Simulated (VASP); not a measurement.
Input:

```xyz
3
Lattice="1.8242 -3.1597 0.0000 1.8242 3.1597 0.0000 0.0000 0.0000 6.5570" Properties=species:S:1:pos:R:3 pbc="T T T"
Hf     0.0000     0.0000     0.0000
S      1.8242     1.0032     1.4421
S      1.8242    -1.0532     5.1149
```

Method: PBE GGA, VASP's PBE PAW potentials (set 64) (plane waves; VASP 6.6.1). Settings: 480 eV cut-off, 6×6×4 Γ-centred mesh, Gaussian smearing of 0.050 eV, potentials Hf_pv S.

Without a dispersion term in the relaxation, distances and binding between the weakly bound layers, chains or molecules are unreliable, and so is what depends on them. Unless said otherwise, spin-orbit coupling is left out, though it shifts the bands of the heavy elements here.

Problem. What does the run give for the energy per atom (σ→0), largest force, band gap (on the k-mesh) with the smallest direct gap where there is one?

Solution. 
```yaml
band gap (on the k-mesh): 1.23 eV
smallest direct gap (on the k-mesh): 2.04 eV
energy per atom (σ→0): -7.638 eV/atom
largest_force: 0.213 eV/Å
```

Only differences to runs with the same potentials and settings are physical.

The compound is HfS2 in the 1T layered structure. This cell was strained or had an atom moved on purpose.
